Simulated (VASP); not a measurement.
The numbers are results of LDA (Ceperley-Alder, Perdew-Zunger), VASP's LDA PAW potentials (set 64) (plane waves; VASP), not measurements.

Input for VASP

POSCAR:
```
SrGa4
1
   -2.1761601660     2.1761601660     5.2102949866
    2.1761601660    -2.1761601660     5.2102949866
    2.1761601660     2.1761601660    -5.2102949866
Sr Ga
1 4
Direct
  1.0000000000   1.0000000000   1.0000000000
  0.3821100410   0.3821100410   0.0000000000
  0.6178899590   0.6178899590   0.0000000000
  0.7500000000   0.2500000000   0.5000000000
  0.2500000000   0.7500000000   0.5000000000
```

File KPOINTS:
```
Automatic mesh
0
Gamma
11 11 11
0 0 0
```

INCAR:
```
! general
SYSTEM  = SrGa4
PREC    = Accurate
ENCUT   = 400
LREAL   = .FALSE.
LASPH   = .TRUE.

! electronic loop
EDIFF   = 1E-7
NELM    = 100
ALGO    = Normal
LMAXMIX = 4

! smearing
ISMEAR  = -5

! ions
ISIF    = 2

! output
LWAVE   = .FALSE.
LCHARG  = .TRUE.
LORBIT  = 11
NEDOS   = 601

! other
LEFG    = .TRUE.
```

POTCAR, in this order: Sr_sv Ga_d (LDA.64 set). Program: vasp_std.

### Question
What does the run give for the energy per atom (σ→0), band gap (on the k-mesh)?

### Answer

The energy per atom (σ→0) comes out as -3.736 eV/atom. The band gap (on the k-mesh) is none (metal, semimetal or under 0.01 eV).

OSZICAR:
```
...
DAV:  12    -0.186778295794E+02    0.12643E-04   -0.65627E-05 12254   0.332E-01    0.140E-02
DAV:  13    -0.186778371790E+02   -0.75996E-05   -0.36159E-05 12056   0.184E-01    0.386E-03
DAV:  14    -0.186778381517E+02   -0.97269E-06   -0.22972E-05 10834   0.131E-01    0.353E-03
DAV:  15    -0.186778378259E+02    0.32585E-06   -0.57551E-06 12609   0.451E-02    0.692E-04
DAV:  16    -0.186778379127E+02   -0.86835E-07   -0.15626E-06 11601   0.107E-02    0.660E-04
DAV:  17    -0.186778377942E+02    0.11847E-06   -0.10399E-07  6368   0.107E-02    0.127E-04
DAV:  18    -0.186778378088E+02   -0.14574E-07   -0.26988E-08  6237   0.238E-03
   1 F= -.18677838E+02 E0= -.18677838E+02  d E =0.000000E+00
```

The structure comes from a measured SrGa4 entry (I4/mmm) of the Crystallography Open Database, whose conditions weren't checked. It was relaxed first, which changed the volume by -7 %.
